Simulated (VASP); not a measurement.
# W2O3 (R-3c) in VASP: notebook

The runs below take W2O3 through single point, with PBE.

Program: VASP 6.6.1. These are calculated values, not measurements. Logs are shortened: lines on timing, memory, paths and dates and some standing lists are left out, and cuts for length are marked.

### Step 1. Starting point

It takes space group R-3c (No. 167, trigonal). The conventional cell has a = 5.208 Å, b = 5.208 Å, c = 14.218 Å, α = 90.00°, β = 90.00°, γ = 120.00°. W (site symmetry 3) is surrounded by 6 O at 2.03 to 2.16 Å. O (site symmetry 2) is surrounded by 4 W at 2.03 to 2.16 Å.

The cell was built by a generator and needn't be a form met in nature.

### Step 2. Single point, PBE

INCAR

```
SYSTEM = W2O3
ALGO = Normal
EDIFF = 1E-6
ENCUT = 520
GGA = PE
ISIF = 2
ISMEAR = 0
LASPH = .True.
LCHARG = .True.
LELF = .True.
LREAL = .False.
LVHAR = .True.
LWAVE = .False.
NBANDS = 57
NELM = 100
PREC = Accurate
SIGMA = 0.1
```

KPOINTS

```
k-points
0
Gamma
  6 6 6
  0 0 0
```

POSCAR

```
W2O3
1.0
    2.6038430730      1.5033294991      4.7393854135
   -2.6038430730      1.5033294991      4.7393854135
    0.0000000000     -3.0066589983      4.7393854135
W O
4 6
Direct
    0.8521800000      0.8521800000      0.8521800000
    0.6478200000      0.6478200000      0.6478200000
    0.1478200000      0.1478200000      0.1478200000
    0.3521800000      0.3521800000      0.3521800000
    0.0562500000      0.4437500000      0.7500000000
    0.7500000000      0.0562500000      0.4437500000
    0.4437500000      0.7500000000      0.0562500000
    0.9437500000      0.5562500000      0.2500000000
    0.2500000000      0.9437500000      0.5562500000
    0.5562500000      0.2500000000      0.9437500000
```

Potentials or basis: VASP PAW PBE potentials, release 64 (W_sv, O).

Run with:

```
$ cat potpaw_PBE.64/W_sv/POTCAR potpaw_PBE.64/O/POTCAR > POTCAR
$ mpirun -np 1 vasp_std > vasp.out
```

OUTCAR:

```text
SYSTEM = W2O3
   EDIFF = 1E-6
   ENCUT = 520
   GGA = PE
   ISIF = 2
   ISMEAR = 0
   LASPH = .True.
   LREAL = .False.
   NELM = 100
   PREC = Accurate

 ion  position               nearest neighbor table
   1  0.852  0.852  0.852-  10 2.03   9 2.03   8 2.03   7 2.16   5 2.16   6 2.16   2 2.91   3 3.05
                             3 3.05   3 3.05
   2  0.648  0.648  0.648-   9 2.03  10 2.03   8 2.03   6 2.16   5 2.16   7 2.16   1 2.91   4 3.05
                             4 3.05   4 3.05
   3  0.148  0.148  0.148-   7 2.03   6 2.03   5 2.03  10 2.16   8 2.16   9 2.16   4 2.91   1 3.05
                             1 3.05   1 3.05
   4  0.352  0.352  0.352-   6 2.03   7 2.03   5 2.03   9 2.16   8 2.16  10 2.16   3 2.91   2 3.05
                             2 3.05   2 3.05
   5  0.056  0.444  0.750-   3 2.03   4 2.03   1 2.16   2 2.16
   6  0.750  0.056  0.444-   4 2.03   3 2.03   2 2.16   1 2.16
   7  0.444  0.750  0.056-   3 2.03   4 2.03   1 2.16   2 2.16
   8  0.944  0.556  0.250-   1 2.03   2 2.03   3 2.16   4 2.16
   9  0.250  0.944  0.556-   2 2.03   1 2.03   4 2.16   3 2.16
  10  0.556  0.250  0.944-   1 2.03   2 2.03   3 2.16   4 2.16

  LATTYP: Found a trigonal (rhomboedric) cell.
 ALAT       =     5.6126439785
 COS(alpha) =     0.5695481095

  Lattice vectors:

 A1 = (   2.6038430730,   1.5033294991,   4.7393854135)
 A2 = (  -2.6038430730,   1.5033294991,   4.7393854135)
 A3 = (   0.0000000000,  -3.0066589983,   4.7393854135)

Analysis of symmetry for initial positions (statically):
=====================================================================
 Subroutine PRICEL returns:
 Original cell was already a primitive cell.

 Routine SETGRP: Setting up the symmetry group for a
 trigonal (rhombohedral) supercell.

 Subroutine GETGRP returns: Found 12 space group operations
 (whereof  6 operations were pure point group operations)
 out of a pool of 12 trial point group operations.

The static configuration has the point symmetry S_6 .
 The point group associated with its full space group is D_3d.

Analysis of symmetry for dynamics (positions and initial velocities):
=====================================================================
 Subroutine PRICEL returns:
 Original cell was already a primitive cell.

 Routine SETGRP: Setting up the symmetry group for a
 trigonal (rhombohedral) supercell.

 Subroutine GETGRP returns: Found 12 space group operations
 (whereof  6 operations were pure point group operations)
 out of a pool of 12 trial point group operations.

The dynamic configuration has the point symmetry S_6 .
 The point group associated with its full space group is D_3d.

 Subroutine INISYM returns: Found 12 space group operations
 (whereof  6 operations are pure point group operations),
 and found     1 'primitive' translations

----------------------------------------------------------------------------------------

                                     Primitive cell

  volume of cell :     111.3121

  direct lattice vectors                    reciprocal lattice vectors
     2.603843073  1.503329499  4.739385413     0.192023861  0.110865028  0.070332607
    -2.603843073  1.503329499  4.739385413    -0.192023861  0.110865028  0.070332607
     0.000000000 -3.006658998  4.739385413     0.000000000 -0.221730056  0.070332607

  length of vectors
     5.612643978  5.612643978  5.612643979     0.232617483  0.232617483  0.232617483

  position of ions in fractional coordinates (direct lattice)
     0.852180000  0.852180000  0.852180000
     0.647820000  0.647820000  0.647820000
     0.147820000  0.147820000  0.147820000
     0.352180000  0.352180000  0.352180000
     0.056250000  0.443750000  0.750000000
     0.750000000  0.056250000  0.443750000
     0.443750000  0.750000000  0.056250000
     0.943750000  0.556250000  0.250000000
     0.250000000  0.943750000  0.556250000
     0.556250000  0.250000000  0.943750000

  ion indices of the primitive-cell ions
   primitive index   ion index
                 1           1
                 2           2
                 3           3
                 4           4
                 5           5
                 6           6
                 7           7
                 8           8
                 9           9
                10          10

----------------------------------------------------------------------------------------

 KPOINTS: k-points

Automatic generation of k-mesh.
 Grid dimensions read from file:
 generate k-points for:    6    6    6

 Generating k-lattice:

  Cartesian coordinates                     Fractional coordinates (reciprocal lattice)
     0.032003977  0.018477505  0.011722101     0.166666667  0.000000000  0.000000000
    -0.032003977  0.018477505  0.011722101     0.000000000  0.166666667  0.000000000
     0.000000000 -0.036955009  0.011722101     0.000000000  0.000000000  0.166666667

  Length of vectors
     0.038769580  0.038769580  0.038769580

  Shift w.r.t. Gamma in fractional coordinates (k-lattice)
     0.000000000  0.000000000  0.000000000

 Subroutine IBZKPT returns following result:
 ===========================================

 Found     32 irreducible k-points:

 Following reciprocal coordinates:
            Coordinates               Weight
  0.000000  0.000000  0.000000      1.000000
  0.166667  0.000000  0.000000      6.000000
  0.333333  0.000000  0.000000      6.000000
  0.500000 -0.000000  0.000000      3.000000
  0.166667  0.166667  0.000000      6.000000
  0.333333  0.166667  0.000000     12.000000
[... 16 lines left out ...]
  0.500000  0.500000  0.166667      6.000000
 -0.333333  0.500000  0.166667     12.000000
 [... further k-points ...]
   k-points           NKPTS =     32   k-points in BZ     NKDIM =     32   number of bands    NBANDS=     57
   number of dos      NEDOS =    301   number of ions     NIONS =     10
   total plane-waves  NPLWV =  74088
   dimension x,y,z NGX =    42 NGY =   42 NGZ =   42
   dimension x,y,z NGXF=    84 NGYF=   84 NGZF=   84
   ions per type =               4   6
   NGX,Y,Z   is equivalent  to a cutoff of  12.44, 12.44, 12.44 a.u.
   NGXF,Y,Z  is equivalent  to a cutoff of  24.88, 24.88, 24.88 a.u.
 SYSTEM =  W2O3
   PREC   = accura    normal or accurate (medium, high low for compatibility)
   ISTART =      0    job   : 0-new  1-cont  2-samecut
   ICHARG =      2    charge: 1-file 2-atom 10-const
   ISPIN  =      1    spin polarized calculation?
   LNONCOLLINEAR =      F non collinear calculations
   LSORBIT =      F    spin-orbit coupling
   LASPH  =      T    aspherical Exc in radial PAW
   ENCUT  =  520.0 eV  38.22 Ry    6.18 a.u.  10.44 10.44 10.44*2*pi/ulx,y,z
   NELM   =    100;   NELMIN=  2; NELMDL= -5     # of ELM steps
   EDIFF  = 0.1E-05   stopping-criterion for ELM
   LREAL  =      F    real-space projection
   EDIFFG = 0.1E-04   stopping-criterion for IOM
   NSW    =      0    number of steps for IOM
   IBRION =     -1    ionic relax: 0-MD 1-quasi-New 2-CG
   NFREE  =      0    steps in history (QN), initial steepest desc. (CG)
   ISIF   =      2    stress and relaxation
   ISYM   =      2    0-nonsym 1-usesym 2-fastsym
   POTIM  = 0.5000    time-step for ionic-motion
   TEBEG  =    0.0;   TEEND  =   0.0 temperature during run
   PSTRESS=    0.0 pullay stress
   NELECT =      92.0000    total number of electrons
   NUPDOWN=      -1.0000    fix difference up-down
   EMIN   =  10.00;   EMAX   =-10.00  energy-range for DOS
   EFERMI =   0.00;   METHOD = LEGACY
   ISMEAR =     0;   SIGMA  =   0.10  broadening in eV -4-tet -1-fermi 0-gaus
   EFERMI_NEDOS =   21; number of points for ismear=-14 and -15
   IALGO  =     38    algorithm
   IMIX   =      4    mixing-type and parameters
     AMIX     =   0.40;   BMIX     =  1.00
     AMIX_MAG =   1.60;   BMIX_MAG =  1.00
  volume/ion in A,a.u.               =      11.13        75.12
  Fermi-wavevector in a.u.,A,eV,Ry     =   1.536349  2.903280 32.114780  2.360370
  Thomas-Fermi vector in A             =   2.643011
   LORBIT       =      0    0 simple, 1 ext, 2 COOP (PROOUT), +10 PAW based schemes
   GGA     = PE    functional components
   LHFCALC =     F    Hartree Fock is set to
   AEXX    =    0.0000 exact exchange contribution
   IVDW    =     0    specifies the selected vdW correction
   LEPSILON=     F    determine dielectric tensor
   LRPA    =     F    only Hartree local field effects (RPA)
 non-spin polarized calculation
 Gauss-broadening in eV      SIGMA  =   0.10
  energy-cutoff  :      520.00
  volume of cell :      111.31
 maximum number of plane-waves:      3029
 NGX is ok and might be reduce to    42
   NGX = 21   NGY = 21   NGZ = 21

 number of electron      91.9999991 magnetization

 Free energy of the ion-electron system (eV)
  ---------------------------------------------------
  ext. energy  EPLUGINS =         0.00000000
  ---------------------------------------------------
  free energy    TOTEN  =       -90.35847648 eV

  energy without entropy =      -90.31569472  energy(sigma->0) =      -90.33708560

 E-fermi :  10.0123     XC(G=0): -12.4736

 val. band max:        9.9869266933   @ k =  -0.1667   0.1667   0.0000
 cond. band min:      10.0245779641   @ k =  -0.3333   0.1667   0.0000
 fundamental gap:      0.0376512707
 Fermi energy:        10.0123340567

 k-point     1 :       0.0000    0.0000    0.0000
  band No.  band energies     occupation
      1     -65.4677      2.00000
      2     -65.4472      2.00000
      3     -65.4418      2.00000
      4     -65.4253      2.00000
      5     -30.0263      2.00000
      6     -29.9495      2.00000
[... 49 lines left out ...]
     56      13.1794      0.00000
     57      13.1794      0.00000

 k-point     2 :       0.1667    0.0000    0.0000
  band No.  band energies     occupation
      1     -65.4658      2.00000
      2     -65.4467      2.00000
      3     -65.4426      2.00000
      4     -65.4269      2.00000
      5     -30.0271      2.00000
      6     -29.9466      2.00000
[... 49 lines left out ...]
     56      13.1467      0.00000
     57      13.2571      0.00000
[... 1258 lines left out ...]
     56      13.2921      0.00000
     57      13.3658      0.00000

 k-point    24 :      -0.3333    0.5000    0.1667
  band No.  band energies     occupation
      1     -65.4552      2.00000
      2     -65.4513      2.00000
      3     -65.4393      2.00000
      4     -65.4361      2.00000
      5     -30.0083      2.00000
      6     -29.9855      2.00000
[... 49 lines left out ...]
     56      13.0687      0.00000
     57      13.4156      0.00000

 [... further k-points ...]
[... 5 lines left out ...]
  --------------------------------------------------------------------------------------
  -------------------------------------------------------------------------------------
  Total        3.8984773      3.8984773     12.4605841     -0.0000000     -0.0000000      0.0000000
  in kB       56.1129795     56.1129795    179.3522039     -0.0000000     -0.0000000      0.0000000
  external PRESSURE =      97.1927210 kB  Pullay stress =       0.0000000 kB

 VOLUME and BASIS-vectors are now :
 -----------------------------------------------------------------------------
  energy-cutoff  :      520.00
  volume of cell :      111.31
      direct lattice vectors                 reciprocal lattice vectors
     2.603843073  1.503329499  4.739385413     0.192023861  0.110865028  0.070332607
    -2.603843073  1.503329499  4.739385413    -0.192023861  0.110865028  0.070332607
     0.000000000 -3.006658998  4.739385413     0.000000000 -0.221730056  0.070332607

 POSITION                                       TOTAL-FORCE (eV/Angst)
 -----------------------------------------------------------------------------------
      0.00000     -0.00000     12.11643         0.000000      0.000000     -2.548496
      0.00000     -0.00000      9.21081         0.000000     -0.000000      2.548496
      0.00000     -0.00000      2.10173         0.000000     -0.000000      2.548496
      0.00000     -0.00000      5.00735         0.000000      0.000000     -2.548496
     -1.00899     -1.50333      5.92423         1.096055      0.000000     -0.000000
      1.80642     -0.12215      5.92423        -0.548027      0.949211     -0.000000
     -0.79743      1.62548      5.92423        -0.548027     -0.949211     -0.000000
      1.00899      1.50333      8.29392        -1.096055      0.000000     -0.000000
     -1.80642      0.12215      8.29392         0.548027     -0.949211     -0.000000
      0.79743     -1.62548      8.29392         0.548027      0.949211     -0.000000
 -----------------------------------------------------------------------------------
    total drift:                                0.000000      0.000000     -0.000000

  FREE ENERGIE OF THE ION-ELECTRON SYSTEM (eV)
  ---------------------------------------------------
  free  energy   TOTEN  =       -90.3584764812 eV

  energy  without entropy=      -90.3156947246  energy(sigma->0) =      -90.33708560
```

It took 2.4 min on 1 thread of AMD EPYC 9R45 (Zen 5), shared host; peak memory 0.3 GiB.

What came out:

| Quantity | Value |
| --- | --- |
| Free energy | -90.3585 eV |
| Pressure | 9.7 GPa |
| Largest force | 2.548 eV/Å |
| Band gap on the k mesh | none (metal or under the smearing width) |

Forces in eV/Å, atoms in the order of the input:
```
W    0.000  0.000 -2.548
W    0.000  0.000  2.548
W    0.000  0.000  2.548
W    0.000  0.000 -2.548
O    1.096  0.000  0.000
O   -0.548  0.949  0.000
O   -0.548 -0.949  0.000
O   -1.096  0.000  0.000
O    0.548 -0.949  0.000
O    0.548  0.949  0.000
```

Caveat: forces of over 1 eV/Å show positions far from the minimum, so gaps and moduli don't describe the material at rest.

(Part 1 of 2 ends here.)
